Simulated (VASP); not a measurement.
VASP runs on MgSnF$_{6}$ (space group R-3) share one base input (PBEsol GGA, plane waves, VASP's PBE PAW potentials (set 64)) and change the settings named in each case.

### KPOINTS
```
Automatic mesh
0
Gamma
5 5 5
0 0 0
```

POSCAR:
```
MgSnF6
1
    2.5624380000     1.4794240000     4.5759320000
   -2.5624380000     1.4794240000     4.5759320000
    0.0000000000    -2.9588490000     4.5759320000
Mg Sn F
1 1 6
Direct
  0.5000000000   0.5000000000   0.5000000000
  0.0000000000   0.0000000000   0.0000000000
  0.7494000000   0.1321370000   0.3675500000
  0.2506000000   0.8678630000   0.6324500000
  0.3675500000   0.7494000000   0.1321370000
  0.6324500000   0.2506000000   0.8678630000
  0.1321370000   0.3675500000   0.7494000000
  0.8678630000   0.6324500000   0.2506000000
```

INCAR:
```
LASPH = .True.
ISMEAR = 0   ! Gaussian
SYSTEM = MgSnF6
LWAVE = .False.
SIGMA = 0.01   ! width (eV)
ALGO = Normal   ! blocked Davidson
ISIF = 2   ! forces and stress, cell fixed
LCHARG = .False.
GGA = PS   ! PBEsol
LREAL = .False.
PREC = Accurate
NELM = 100
ENCUT = 400   ! plane-wave cut-off (eV)
LMAXMIX = 4   ! l cut-off of mixed one-centre charges
EDIFF = 1E-6   ! SCF stop (eV)
```

POTCAR, in this order: Mg Sn_d F (PBE.64 set). Program: vasp_std.

```tsv
change	E(σ→0) (eV/atom)	pressure (GPa)
base run	-5.1230	-6.79
GGA removed, POTCAR Mg Sn_d F (LDA.64 set)	-5.4934	-11.50
GGA_COMPAT = .FALSE., LNONCOLLINEAR = .TRUE., LSORBIT = .TRUE., MAGMOM = 0.0 0.0 0.0 0.0 0.0 0.0 0.0 0.0 0.0 0.0 0.0 0.0 0.0 0.0 0.0 0.0 0.0 0.0 0.0 0.0 0.0 0.0 0.0 0.0, program vasp_ncl	-5.1275	___
KPOINTS 2×2×2 Γ-centred mesh	-5.1233	-6.66
```

Problem. Fill in the missing entries.

Solution. 
- GGA_COMPAT = .FALSE., LNONCOLLINEAR = .TRUE., LSORBIT = .TRUE., MAGMOM = 0.0 0.0 0.0 0.0 0.0 0.0 0.0 0.0 0.0 0.0 0.0 0.0 0.0 0.0 0.0 0.0 0.0 0.0 0.0 0.0 0.0 0.0 0.0 0.0, program vasp_ncl, pressure (GPa): -6.81

Energies of different potentials or functionals have different zeros.  Unless said otherwise, spin-orbit coupling is left out, though it shifts the bands of the heavy elements here. At 400 eV the pressure can carry a Pulay error.

Left out are runs that ran out of time, are held back, or changed the cell or the kind of run, fixed moments of cells without a moment, rows past the twelfth, gaps on odd meshes, pressures of charged cells and columns that move by less than the noise.

The structure comes from a computed database's MgSnF6 entry (R-3); how it stands against other phases isn't given here. The cell was not relaxed at this level, its lattice was scaled by up to 2.5 %.
